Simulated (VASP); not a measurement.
## SiCF2: single point with PBE+D3(BJ)

SiCF2, a slab with vacuum:

```
CELL_PARAMETERS angstrom
3.15338 0.00000 0.00000
-1.57669 2.73091 0.00000
0.00000 0.00000 24.71190
ATOMIC_POSITIONS crystal
C 0.33333 0.66667 0.26999
Si 0.66667 0.33333 0.24692
F 0.33333 0.66667 0.32802
F 0.66667 0.33333 0.18210
```

The cell was built by a generator and needn't be a form met in nature.

The cell isn't the ideal one: the lower layer alone in the bilayer's cell.

```json
{
 "Program": "VASP 6.6.1",
 "Task": "single point",
 "Functional": "PBE",
 "Dispersion": "D3(BJ)",
 "Potentials or basis": "VASP PAW PBE potentials, release 64 (C, Si, F)",
 "Cutoff": "520 eV",
 "k mesh": "9 × 9 × 1",
 "Occupations": "gaussian, width 0.05 eV",
 "Spin": "no spin polarisation"
}
```

```yaml
Largest_force: 0.284 eV/Å
Band_gap_on_the_k_mesh: 1.93 eV, direct
Dispersion_energy_per_atom: -0.092 eV
```

Forces in eV/Å, atoms in the order of the input:
```
C    0.000  0.000 -0.268
Si   0.000  0.000  0.209
F    0.000  0.000  0.284
F    0.000  0.000 -0.225
```

Levels at points of the mesh, in eV from the valence-band top:
| k point | band 9 | band 10 | band 11 | band 12 | band 13 | band 14 |
| --- | --- | --- | --- | --- | --- | --- |
| (0.00, 0.00, 0.00) | -3.99 | 0.00 | 0.00 | 1.93 | 5.77 | 7.21 |

Run time: 56 s on 1 thread of Intel(R) Xeon(R) Platinum 8488C (Sapphire Rapids), on a shared host, peak memory 0.33 GiB.
